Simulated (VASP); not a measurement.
Method: PW91 GGA, VASP's PBE PAW potentials (set 64) (plane waves; VASP).

The input files of a VASP run:

**POSCAR**
```
LiH
1.0
  0.0000000000   2.0004621798   2.0004621798
  2.0004621798   0.0000000000   2.0004621798
  2.0004621798   2.0004621798   0.0000000000
Li H
1 1
Cart
  0.0000000000   0.0000000000   0.0000000000
  2.0004621798   2.0004621798   2.0004621798
```

**INCAR**
```
SYSTEM=LiH
PREC=Accurate; ENCUT=520; LREAL=.FALSE.
LASPH=.TRUE.
EDIFF=1E-7; NELM=100; ALGO=Normal
ISMEAR=-5
GGA=91
ISIF=2
LWAVE=.FALSE.; LCHARG=.TRUE.; LORBIT=11
NEDOS=601
```

File KPOINTS:
```
Automatic mesh
0
Gamma
13 13 13
0 0 0
```

POTCAR, in this order: Li_sv H (PBE.64 set). Program: vasp_std.

The run wrote:

File OSZICAR:
```
       N       E                     dE             d eps       ncg     rms          rms(c)
DAV:   1    -0.154846413453E+01   -0.15485E+01   -0.14149E+03  1038   0.604E+02
DAV:   2    -0.636145609716E+01   -0.48130E+01   -0.48130E+01  1386   0.680E+01
DAV:   3    -0.643542657206E+01   -0.73970E-01   -0.73970E-01  1218   0.805E+00
DAV:   4    -0.643663611710E+01   -0.12095E-02   -0.12095E-02  1356   0.807E-01
DAV:   5    -0.643664195131E+01   -0.58342E-05   -0.58342E-05  1254   0.437E-02    0.294E+00
DAV:   6    -0.624183208499E+01    0.19481E+00   -0.16882E-01  1128   0.184E+00    0.147E+00
DAV:   7    -0.617690747970E+01    0.64925E-01   -0.22362E-01  1284   0.235E+00    0.229E-01
DAV:   8    -0.617884429955E+01   -0.19368E-02   -0.57245E-03  1152   0.672E-01    0.499E-02
DAV:   9    -0.617878695657E+01    0.57343E-04   -0.34112E-04  1500   0.110E-01    0.970E-03
DAV:  10    -0.617878392189E+01    0.30347E-05   -0.82598E-06  1074   0.279E-02    0.362E-03
DAV:  11    -0.617878350724E+01    0.41464E-06   -0.62303E-07  1368   0.711E-03    0.862E-04
DAV:  12    -0.617878287858E+01    0.62867E-06   -0.16514E-08   918   0.169E-03    0.542E-04
DAV:  13    -0.617878291888E+01   -0.40305E-07   -0.24970E-08   924   0.125E-03
   1 F= -.61787829E+01 E0= -.61787829E+01  d E =0.000000E+00
```

**OUTCAR**
```
------------------------ aborting loop because EDIFF is reached ----------------------------------------
  FORCE on cell =-STRESS in cart. coord.  units (eV):
  Direction    XX          YY          ZZ          XY          YZ          ZX
  --------------------------------------------------------------------------------------
  Total       -0.0032251     -0.0032251     -0.0032251      0.0000000     -0.0000000      0.0000000
  in kB       -0.3227249     -0.3227249     -0.3227249      0.0000000     -0.0000000      0.0000000
  external PRESSURE =      -0.3227249 kB  Pullay stress =       0.0000000 kB
  volume of cell :       16.01
      direct lattice vectors                 reciprocal lattice vectors
     0.000000000  2.000462180  2.000462180    -0.249942241  0.249942241  0.249942241
     2.000462180  0.000000000  2.000462180     0.249942241 -0.249942241  0.249942241
     2.000462180  2.000462180  0.000000000     0.249942241  0.249942241 -0.249942241
  FREE ENERGIE OF THE ION-ELECTRON SYSTEM (eV)
  ---------------------------------------------------
  free  energy   TOTEN  =        -6.1787829189 eV

  energy  without entropy=       -6.1787829189  energy(sigma->0) =       -6.17878292

 total charge

# of ion       s       p       d       tot
------------------------------------------
    1        2.021   0.057   0.000   2.078
    2        0.548   0.002   0.000   0.550
--------------------------------------------------
tot          2.569   0.059   0.000   2.628
```
(Selected blocks of OUTCAR.)

**OUTCAR**
```
 val. band max:        0.0249238135   @ k =  -0.4615   0.4615   0.0000

 cond. band min:       3.2050778065   @ k =  -0.4615   0.4615   0.0000


 Fermi energy:         0.0659601703

 k-point     1 :       0.0000    0.0000    0.0000
  band No.  band energies     occupation
      1     -44.3276      2.00000
      2      -5.3754      2.00000
      3      16.2643      0.00000
      4      18.0951      0.00000
      5      18.0951      0.00000
      6      18.0952      0.00000

 k-point     2 :       0.0769    0.0000    0.0000
  band No.  band energies     occupation
      1     -44.3250      2.00000
      2      -5.2704      2.00000
      3      15.3725      0.00000
      4      17.4014      0.00000
      5      17.8425      0.00000
      6      17.8425      0.00000

 k-point     3 :       0.1538    0.0000    0.0000
  band No.  band energies     occupation
      1     -44.3177      2.00000
      2      -4.9595      2.00000
      3      13.0751      0.00000
      4      16.3699      0.00000
      5      17.3449      0.00000
      6      17.3449      0.00000

 k-point     4 :       0.2308    0.0000    0.0000
  band No.  band energies     occupation
      1     -44.3072      2.00000
      2      -4.4600      2.00000
      3      10.4826      0.00000
      4      15.4466      0.00000
      5      16.9153      0.00000
      6      16.9154      0.00000

 k-point     5 :       0.3077    0.0000    0.0000
  band No.  band energies     occupation
      1     -44.2961      2.00000
      2      -3.8144      2.00000
      3       8.1346      0.00000
      4      14.6825      0.00000
      5      16.6750      0.00000
      6      16.6751      0.00000

 k-point     6 :       0.3846    0.0000    0.0000
  band No.  band energies     occupation
      1     -44.2869      2.00000
      2      -3.1313      2.00000
      3       6.2775      0.00000
      4      14.1412      0.00000
      5      16.6327      0.00000
      6      16.6327      0.00000
...
```

The compound is LiH in the rock salt structure. It was relaxed first, which changed the volume by -6 %. The band edges in OUTCAR are those of the mesh points only: the 13 × 13 × 13 mesh misses X, where LiH has its direct gap, so the gap read from them is somewhat too wide.
